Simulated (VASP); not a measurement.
# CH₃Cl: convergence, molecular dynamics at constant energy

CH₃Cl, molecule in box, 5 atoms in the cell. PBE, molecular dynamics; PAW potentials C, Cl, H (PBE set). VASP 6.6.1.

Wanted: spread of the conserved energy within 1 meV/atom.

Ensemble: NVE; Temperature set (K): 1000; Hydrogen mass (amu): natural.

POSCAR:
```
H3CCl
1.0
   12.0000000000      0.0000000000      0.0000000000
    0.0000000000     11.0000000000      0.0000000000
    0.0000000000      0.0000000000     11.0000000000
C Cl H
1 1 3
Direct
    0.4664500000      0.4889863600      0.5020909100
    0.5989750000      0.4616409100      0.4362909100
    0.4527916700      0.4230409100      0.5742181800
    0.4031916700      0.4792500000      0.4319636400
    0.4653750000      0.5807772700      0.5388000000
```

## Time step (fs)

| Time step (fs) | Spread of the conserved energy (meV/atom) | Time (s) |
|---|---|---|
| 3 | no result | 79 |
| 2 | 12.8 | 99 |
| 1.5 | 5.5 | 119 |
| 1 | 2.3 | 134 |
| 0.75 | 1.2 | 156 |
| 0.5 | 0.5 | 184 |
| 0.25 (reference) | 0.1 | 365 |

Chosen: 0.5, the loosest value from which every tighter one stays within the tolerance.

## All choices together

| Input | Spread of the conserved energy (meV/atom) | Time (s) |
|---|---|---|
| chosen settings | 0.5 | 184 |
| reference settings throughout | 0.1 | 365 |

The tolerance is met.

## The input

INCAR:
```
SYSTEM = H3CCl
ALGO = Normal
ANDERSEN_PROB = 0.0
EDIFF = 1E-6
ENCUT = 400
GGA = PE
IBRION = 0
ISIF = 0
ISMEAR = 0
ISYM = 0
LASPH = .TRUE.
LCHARG = .FALSE.
LREAL = Auto
LWAVE = .FALSE.
MDALGO = 1
NCORE = 4
NELM = 60
NELMIN = 4
NSW = 80
POTIM = 0.5
PREC = Normal
RANDOM_SEED = 875689 0 0
SIGMA = 0.05
TEBEG = 1000
```

KPOINTS:
```
k-points
0
Gamma
  1 1 1
```

Commands:
```
cat potpaw_PBE.64/C/POTCAR potpaw_PBE.64/Cl/POTCAR potpaw_PBE.64/H/POTCAR > POTCAR
mpirun -np 4 vasp_gam > vasp.out
```

Limits: 40 fs of 5 atoms are too short for converged averages.

The chosen input took VASP 6.6.1 184 s on 4 cores (AMD EPYC 7R43 (Zen 3)), a shared host.

## An input that fails: time step far too long

It runs to its end, but gives no usable result.

Changed tags against the starting input:
```
- NSW = 80
- POTIM = 0.5
+ NSW = 20
+ POTIM = 5
```
